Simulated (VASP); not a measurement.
Method: r2SCAN meta-GGA, VASP's PBE PAW potentials (set 64) (plane waves; VASP).

Gaps are without spin-orbit coupling. The C here consists of stacked graphite-like layers, the CeO2 is a rutile-type cell, not the usual fluorite, and MgCdS2 is an ordered rocksalt-type cell.

**Question.** Order these relaxed crystals by band gap, smallest first: C, C2/m (12); CeO2, P4_2/mnm (136); MgCdS2, P4/mmm (123); BN, F-43m (216).

**Answer.** C, C2/m (12) (no gap: graphite-like stacked layers, a semimetal whose band crossing a k-mesh can miss), MgCdS2, P4/mmm (123) (0.70 eV), CeO2, P4_2/mnm (136) (2.29 eV), BN, F-43m (216) (4.98 eV)
